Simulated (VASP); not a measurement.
# KBr in VASP: single point with PBE+D4

Aim: the single point of KBr with PBE+D4.

All numbers are computed with VASP 6.6.1; they aren't measurements. Logs are shortened: lines on timing, memory, paths and dates and some standing lists are left out, and cuts for length are marked.

### Step 1. The cell of the first run

The cell holds a slab with vacuum, 32 atoms: a = 13.200 Å, b = 13.200 Å, c = 13.421 Å, α = 90.00°, β = 90.00°, γ = 90.00°.

### Step 2. Single point, PBE+D4

INCAR

```
SYSTEM = KBr
ALGO     = Normal         ! electronic algorithm
EDIFF    = 1E-7           ! SCF threshold, eV
ENCUT    = 520            ! plane-wave cutoff, eV
GGA      = PE             ! functional
ISIF     = 2              ! what is computed and relaxed
ISMEAR   = -1             ! smearing method
IVDW     = 13             ! dispersion correction
LASPH    = .TRUE.         ! aspherical terms in the spheres
LCHARG   = .FALSE.        ! write CHGCAR
LREAL    = Auto         
LWAVE    = .FALSE.        ! write WAVECAR
NBANDS   = 150            ! bands
NELM     = 60             ! most SCF steps
PREC     = Accurate       ! precision mode
SIGMA    = 0.05           ! smearing width, eV
```

KPOINTS

```
k-points
0
G
  1 1 1
  0 0 0
```

POSCAR

```
KBr
1.0
   13.2000000000      0.0000000000      0.0000000000
    0.0000000000     13.2000000000      0.0000000000
    0.0000000000      0.0000000000     13.4214700000
K Br
16 16
Direct
    0.0000000000      0.0000000000      0.0000000000
    0.0000000000      0.2500000000      0.2458800000
    0.2500000000      0.0000000000      0.2458800000
    0.2500000000      0.2500000000      0.0000000000
    0.0000000000      0.5000000000      0.0000000000
    0.0000000000      0.7500000000      0.2458800000
    0.2500000000      0.5000000000      0.2458800000
    0.2500000000      0.7500000000      0.0000000000
    0.5000000000      0.0000000000      0.0000000000
    0.5000000000      0.2500000000      0.2458800000
    0.7500000000      0.0000000000      0.2458800000
    0.7500000000      0.2500000000      0.0000000000
    0.5000000000      0.5000000000      0.0000000000
    0.5000000000      0.7500000000      0.2458800000
    0.7500000000      0.5000000000      0.2458800000
    0.7500000000      0.7500000000      0.0000000000
    0.2500000000      0.0000000000      0.0000000000
    0.2500000000      0.2500000000      0.2458800000
    0.0000000000      0.0000000000      0.2458800000
    0.0000000000      0.2500000000      0.0000000000
    0.2500000000      0.5000000000      0.0000000000
    0.2500000000      0.7500000000      0.2458800000
    0.0000000000      0.5000000000      0.2458800000
    0.0000000000      0.7500000000      0.0000000000
    0.7500000000      0.0000000000      0.0000000000
    0.7500000000      0.2500000000      0.2458800000
    0.5000000000      0.0000000000      0.2458800000
    0.5000000000      0.2500000000      0.0000000000
    0.7500000000      0.5000000000      0.0000000000
    0.7500000000      0.7500000000      0.2458800000
    0.5000000000      0.5000000000      0.2458800000
    0.5000000000      0.7500000000      0.0000000000
```

Potentials or basis: VASP PAW PBE potentials, release 64 (K_sv, Br).

Run with:

```console
$ cat potpaw_PBE.64/K_sv/POTCAR potpaw_PBE.64/Br/POTCAR > POTCAR
$ mpirun -np 1 vasp_gam > vasp.out
```

OUTCAR:

```text
SYSTEM = KBr
   EDIFF = 1E-7
   ENCUT = 520
   GGA = PE
   ISIF = 2
   ISMEAR = -1
   IVDW = 13
   LASPH = .TRUE.
   LREAL = Auto
   NELM = 60
   PREC = Accurate

 ion  position               nearest neighbor table
   1  0.000  0.000  0.000-  17 3.30  20 3.30  24 3.30  25 3.30  19 3.30
   2  0.000  0.250  0.246-  18 3.30  19 3.30  23 3.30  26 3.30  20 3.30
   3  0.250  0.000  0.246-  18 3.30  19 3.30  22 3.30  27 3.30  17 3.30
   4  0.250  0.250  0.000-  17 3.30  20 3.30  21 3.30  28 3.30  18 3.30
   5  0.000  0.500  0.000-  20 3.30  21 3.30  24 3.30  29 3.30  23 3.30
   6  0.000  0.750  0.246-  19 3.30  22 3.30  23 3.30  30 3.30  24 3.30
[... 24 lines left out ...]
  31  0.500  0.500  0.246-   7 3.30  10 3.30  14 3.30  15 3.30  13 3.30
  32  0.500  0.750  0.000-   8 3.30   9 3.30  13 3.30  16 3.30  14 3.30

  LATTYP: Found a simple tetragonal cell.
 ALAT       =    13.2000000000
 C/A-ratio  =     1.0167780303

  Lattice vectors:

 A1 = (  13.2000000000,   0.0000000000,   0.0000000000)
 A2 = (   0.0000000000,  13.2000000000,   0.0000000000)
 A3 = (   0.0000000000,   0.0000000000,  13.4214700000)

Analysis of symmetry for initial positions (statically):
=====================================================================
 Subroutine PRICEL returns following result:

  LATTYP: Found a simple tetragonal cell.
 ALAT       =     4.6669047558
 C/A-ratio  =     2.8758825608

  Lattice vectors:

 A1 = (   3.3000000000,  -3.3000000000,   0.0000000000)
 A2 = (   3.3000000000,   3.3000000000,   0.0000000000)
 A3 = (   0.0000000000,   0.0000000000,  13.4214700000)

   8 primitive cells build up your supercell.

 Routine SETGRP: Setting up the symmetry group for a
 simple tetragonal supercell.

 Subroutine GETGRP returns: Found 16 space group operations
 (whereof  8 operations were pure point group operations)
 out of a pool of 16 trial point group operations.

The static configuration has the point symmetry C_4v.
 The point group associated with its full space group is D_4h.

Analysis of symmetry for dynamics (positions and initial velocities):
=====================================================================
 Subroutine PRICEL returns following result:

  LATTYP: Found a simple tetragonal cell.
 ALAT       =     4.6669047558
 C/A-ratio  =     2.8758825608

  Lattice vectors:

 A1 = (   3.3000000000,  -3.3000000000,   0.0000000000)
 A2 = (   3.3000000000,   3.3000000000,   0.0000000000)
 A3 = (   0.0000000000,   0.0000000000,  13.4214700000)

   8 primitive cells build up your supercell.

 Routine SETGRP: Setting up the symmetry group for a
 simple tetragonal supercell.

 Subroutine GETGRP returns: Found 16 space group operations
 (whereof  8 operations were pure point group operations)
 out of a pool of 16 trial point group operations.

The dynamic configuration has the point symmetry C_4v.
 The point group associated with its full space group is D_4h.

 Subroutine INISYM returns: Found 16 space group operations
 (whereof  8 operations are pure point group operations),
 and found     8 'primitive' translations

----------------------------------------------------------------------------------------

                                     Primitive cell

  volume of cell :     292.3196

  direct lattice vectors                    reciprocal lattice vectors
     3.300000000 -3.300000000  0.000000000     0.151515152 -0.151515152  0.000000000
     3.300000000  3.300000000  0.000000000     0.151515152  0.151515152  0.000000000
     0.000000000  0.000000000 13.421470000     0.000000000  0.000000000  0.074507487

  length of vectors
     4.666904756  4.666904756 13.421470000     0.214274782  0.214274782  0.074507487

  position of ions in fractional coordinates (direct lattice)
     0.000000000  0.000000000  0.000000000
     0.500000000  0.500000000  0.245880000
     0.500000000  0.500000000  0.000000000
     0.000000000  0.000000000  0.245880000

  ion indices of the primitive-cell ions
   primitive index   ion index
                 1           1
                 2           2
                 3          17
                 4          19

----------------------------------------------------------------------------------------

 KPOINTS: k-points

Automatic generation of k-mesh.
 Grid dimensions read from file:
 generate k-points for:    1    1    1

 Generating k-lattice:

  Cartesian coordinates                     Fractional coordinates (reciprocal lattice)
     0.075757576  0.000000000  0.000000000     1.000000000  0.000000000  0.000000000
     0.000000000  0.075757576  0.000000000     0.000000000  1.000000000  0.000000000
     0.000000000  0.000000000  0.074507487     0.000000000  0.000000000  1.000000000

  Length of vectors
     0.075757576  0.075757576  0.074507487

  Shift w.r.t. Gamma in fractional coordinates (k-lattice)
     0.000000000  0.000000000  0.000000000

 Subroutine IBZKPT returns following result:
 ===========================================

 Found      1 irreducible k-points:

 Following reciprocal coordinates:
            Coordinates               Weight
  0.000000  0.000000  0.000000      1.000000
   k-points           NKPTS =      1   k-points in BZ     NKDIM =      1   number of bands    NBANDS=    150
   number of dos      NEDOS =    301   number of ions     NIONS =     32
   total plane-waves  NPLWV = 960400
   dimension x,y,z NGX =    98 NGY =   98 NGZ =  100
   dimension x,y,z NGXF=   196 NGYF=  196 NGZF=  200
   ions per type =              16  16
   NGX,Y,Z   is equivalent  to a cutoff of  12.34, 12.34, 12.39 a.u.
   NGXF,Y,Z  is equivalent  to a cutoff of  24.69, 24.69, 24.77 a.u.
 SYSTEM =  KBr
   PREC   = accura    normal or accurate (medium, high low for compatibility)
   ISTART =      0    job   : 0-new  1-cont  2-samecut
   ICHARG =      2    charge: 1-file 2-atom 10-const
   ISPIN  =      1    spin polarized calculation?
   LNONCOLLINEAR =      F non collinear calculations
   LSORBIT =      F    spin-orbit coupling
   LASPH  =      T    aspherical Exc in radial PAW
   ENCUT  =  520.0 eV  38.22 Ry    6.18 a.u.  24.54 24.54 24.96*2*pi/ulx,y,z
   NELM   =     60;   NELMIN=  2; NELMDL= -5     # of ELM steps
   EDIFF  = 0.1E-06   stopping-criterion for ELM
   LREAL  =      T    real-space projection
   EDIFFG = 0.1E-05   stopping-criterion for IOM
   NSW    =      0    number of steps for IOM
   IBRION =     -1    ionic relax: 0-MD 1-quasi-New 2-CG
   NFREE  =      0    steps in history (QN), initial steepest desc. (CG)
   ISIF   =      2    stress and relaxation
   ISYM   =      2    0-nonsym 1-usesym 2-fastsym
   POTIM  = 0.5000    time-step for ionic-motion
   TEBEG  =    0.0;   TEEND  =   0.0 temperature during run
   PSTRESS=    0.0 pullay stress
   NELECT =     256.0000    total number of electrons
   NUPDOWN=      -1.0000    fix difference up-down
   EMIN   =  10.00;   EMAX   =-10.00  energy-range for DOS
   EFERMI =   0.00;   METHOD = LEGACY
   ISMEAR =    -1;   SIGMA  =   0.05  broadening in eV -4-tet -1-fermi 0-gaus
   EFERMI_NEDOS =   21; number of points for ismear=-14 and -15
   IALGO  =     38    algorithm
   IMIX   =      4    mixing-type and parameters
     AMIX     =   0.40;   BMIX     =  1.00
     AMIX_MAG =   1.60;   BMIX_MAG =  1.00
  volume/ion in A,a.u.               =      73.08       493.17
  Fermi-wavevector in a.u.,A,eV,Ry     =   0.783139  1.479918  8.344544  0.613307
  Thomas-Fermi vector in A             =   1.887006
   LORBIT       =      0    0 simple, 1 ext, 2 COOP (PROOUT), +10 PAW based schemes
   GGA     = PE    functional components
   LHFCALC =     F    Hartree Fock is set to
   AEXX    =    0.0000 exact exchange contribution
   IVDW    =    13    specifies the selected vdW correction
   LEPSILON=     F    determine dielectric tensor
   LRPA    =     F    only Hartree local field effects (RPA)
 non-spin polarized calculation
  energy-cutoff  :      520.00
  volume of cell :     2338.56
 maximum number of plane-waves:     31491
 NGX is ok and might be reduce to    98
   NGX = 49   NGY = 49   NGZ = 49

 number of electron     255.9999977 magnetization

 Free energy of the ion-electron system (eV)
  ---------------------------------------------------
  ext. energy  EPLUGINS =         0.00000000
  ---------------------------------------------------
  free energy    TOTEN  =       -97.24621414 eV

  energy without entropy =      -97.24621414  energy(sigma->0) =      -97.24621414

 E-fermi :  -2.4911     XC(G=0):  -4.2810

 val. band max:       -3.7840036573   @ k =   0.0000   0.0000   0.0000
 cond. band min:       0.5155198511   @ k =   0.0000   0.0000   0.0000
 fundamental gap:      4.2995235084
 Fermi energy:        -2.4911461038

 k-point     1 :       0.0000    0.0000    0.0000
  band No.  band energies     occupation
      1     -31.8462      2.00000
      2     -31.8435      2.00000
      3     -31.8435      2.00000
      4     -31.8435      2.00000
      5     -31.8435      2.00000
      6     -31.8427      2.00000
[... 132 lines left out ...]
    139       2.2790      0.00000
    140       2.3330      0.00000
 [bands above 140 left out]

------------------------ aborting loop because EDIFF is reached ----------------------------------------

  DFT-D4 for vdW energy calculation

  Edisp (eV):   -2.66057

  FORCE on cell =-STRESS in cart. coord.  units (eV):
  Direction    XX          YY          ZZ          XY          YZ          ZX
  --------------------------------------------------------------------------------------
  -------------------------------------------------------------------------------------
  Total      -3.04139    -3.04139    -0.82204     0.00000     0.00000     0.00000
  in kB      -2.08370    -2.08370    -0.56319     0.00000     0.00000     0.00000
  external pressure =       -1.58 kB  Pullay stress =        0.00 kB

 VOLUME and BASIS-vectors are now :
 -----------------------------------------------------------------------------
  energy-cutoff  :      520.00
  volume of cell :     2338.56
      direct lattice vectors                 reciprocal lattice vectors
    13.200000000  0.000000000  0.000000000     0.075757576  0.000000000  0.000000000
     0.000000000 13.200000000  0.000000000     0.000000000  0.075757576  0.000000000
     0.000000000  0.000000000 13.421470000     0.000000000  0.000000000  0.074507487

 POSITION                                       TOTAL-FORCE (eV/Angst)
 -----------------------------------------------------------------------------------
      0.00000      0.00000      0.00000         0.000000     -0.000000      0.053684
      0.00000      3.30000      3.30007         0.000000     -0.000000     -0.053684
      3.30000      0.00000      3.30007        -0.000000     -0.000000     -0.053684
      3.30000      3.30000      0.00000         0.000000      0.000000      0.053684
      0.00000      6.60000      0.00000         0.000000     -0.000000      0.053684
      0.00000      9.90000      3.30007         0.000000      0.000000     -0.053684
[... 24 lines left out ...]
      6.60000      6.60000      3.30007        -0.000000     -0.000000      0.030516
      6.60000      9.90000      0.00000        -0.000000     -0.000000     -0.030516
 -----------------------------------------------------------------------------------
    total drift:                                0.000000      0.000000     -0.000092

  FREE ENERGIE OF THE ION-ELECTRON SYSTEM (eV)
  ---------------------------------------------------
  free  energy   TOTEN  =       -99.9067813422 eV

  energy  without entropy=      -99.9067813421  energy(sigma->0) =      -99.90678134
```

Wall time 6.9 min (1 thread of Intel Xeon 6975P-C (Granite Rapids), shared host); peak memory 1.6 GiB.

Results:

| Quantity | Value |
| --- | --- |
| Free energy | -99.9068 eV |
| Largest force | 0.054 eV/Å |
| Band gap on the k mesh | 4.30 eV |
| Dispersion energy per atom | -0.083 eV |

Forces in eV/Å, atoms in the order of the input:
```
K    0.000  0.000  0.054
K    0.000  0.000 -0.054
K    0.000  0.000 -0.054
K    0.000  0.000  0.054
K    0.000  0.000  0.054
K    0.000  0.000 -0.054
K    0.000  0.000 -0.054
K    0.000  0.000  0.054
K    0.000  0.000  0.054
K    0.000  0.000 -0.054
K    0.000  0.000 -0.054
K    0.000  0.000  0.054
K    0.000  0.000  0.054
K    0.000  0.000 -0.054
K    0.000  0.000 -0.054
K    0.000  0.000  0.054
Br   0.000  0.000 -0.031
Br   0.000  0.000  0.031
Br   0.000  0.000  0.031
Br   0.000  0.000 -0.031
Br   0.000  0.000 -0.031
Br   0.000  0.000  0.031
Br   0.000  0.000  0.031
Br   0.000  0.000 -0.031
Br   0.000  0.000 -0.031
Br   0.000  0.000  0.031
Br   0.000  0.000  0.031
Br   0.000  0.000 -0.031
Br   0.000  0.000 -0.031
Br   0.000  0.000  0.031
Br   0.000  0.000  0.031
Br   0.000  0.000 -0.031
```

Levels at points of the mesh, in eV from the valence-band top:
```tsv
k point	band 126	band 127	band 128	band 129	band 130	band 131
(0.00, 0.00, 0.00)	-0.12	0.00	0.00	4.30	5.25	5.42
```

Caveat: the k points lie up to 0.48 Å⁻¹ apart; there is no dipole correction, which matters where the two faces differ.
